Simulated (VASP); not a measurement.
A convergence study with VASP on PbS (rock salt): one setting is varied, all else stays as given below, so the limit is that of these other settings. Each run relaxes cell and ions from the cell shown. The basis is that of the starting cell, so low cut-offs carry a Pulay error.

```
PbS
1.0
    0.00000     2.97000     2.97000
    2.97000     0.00000     2.97000
    2.97000     2.97000     0.00000
Pb S
1 1
Cartesian
  0.00000   0.00000   0.00000
  2.97000   2.97000   2.97000
```

The numbers are results of PBE GGA, VASP's PBE PAW potentials (set 64) (plane waves; VASP), not measurements. The tightest run used: 700 eV cut-off, 7×7×7 Γ-centred mesh, Gaussian smearing of 0.050 eV, potentials Pb_d S.

Gaps are read on the run's mesh. A 7×7×7 Γ-centred mesh leaves out the L point, where PbS has both band edges, so the gaps listed are far larger than the true PBE gap. Spin–orbit coupling is left out too.

Q: The settings run are ENCUT = 200; ENCUT = 250; ENCUT = 300; ENCUT = 350; ENCUT = 400; ENCUT = 450; ENCUT = 500; ENCUT = 550; ENCUT = 600; ENCUT = 650; ENCUT = 700. From which on does the relaxed volume stay within 0.05 Å³/atom of the tightest run?

A: From ENCUT = 400 on: it is off by 0.043 there and by no more than 0.05 in any finer run, while ENCUT = 350 is off by 0.185.
```tsv
setting	relaxed volume (Å³/atom)	E (eV/atom)	gap on the mesh (eV)	plane waves	difference judged (Å³/atom)
ENCUT = 200	23.949	-4.4075	0.869	343	3.145
ENCUT = 250	26.681	-4.3781	0.985	489	0.413
ENCUT = 300	26.843	-4.3812	0.994	630	0.251
ENCUT = 350	26.909	-4.3827	0.997	793	0.185
ENCUT = 400	27.052	-4.3851	1.005	966	0.043
ENCUT = 450	27.086	-4.3855	1.006	1154	0.009
ENCUT = 500	27.068	-4.3852	1.006	1363	0.027
ENCUT = 550	27.068	-4.3852	1.006	1548	0.026
ENCUT = 600	27.085	-4.3856	1.007	1807	0.009
ENCUT = 650	27.096	-4.3857	1.007	1992	0.001
ENCUT = 700	27.095	-4.3857	1.007	2229	0.000
```

Left out are rungs that failed or repeat a setting and relaxations that didn't move; long series are thinned to 24 rows.

The compound is PbS in the rock salt structure.
